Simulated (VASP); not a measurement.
Given:

```
CELL_PARAMETERS angstrom
      0.00000     2.89547     2.89547
      2.89547     0.00000     2.89547
      2.89547     2.89547     0.00000
ATOMIC_POSITIONS crystal
  Eu 0.00000 0.00000 0.00000
  S  0.50000 0.50000 0.50000
```

Calculation: optB88-vdW, VASP's PBE PAW potentials (set 64) (plane waves; VASP 6.6.1). Run with 520 eV cut-off, 8×8×8 Γ-centred mesh, Gaussian smearing of 0.050 eV, potentials Eu_2 S.

The 4f electrons are frozen in the core of the lanthanide potential, so 4f levels, which can set the real gap, and their magnetism are missing.

Task: Give the stress tensor in GPa (positive for a compressed cell).

Result: 
```
2.04  0.00  0.00
0.00  2.04  0.00
0.00  0.00  2.04
```
The pressure is its mean diagonal, 2.04 GPa.

The compound is EuS in the rock salt structure. This cell is one point of a volume scan, at 0.97 of the reference volume.
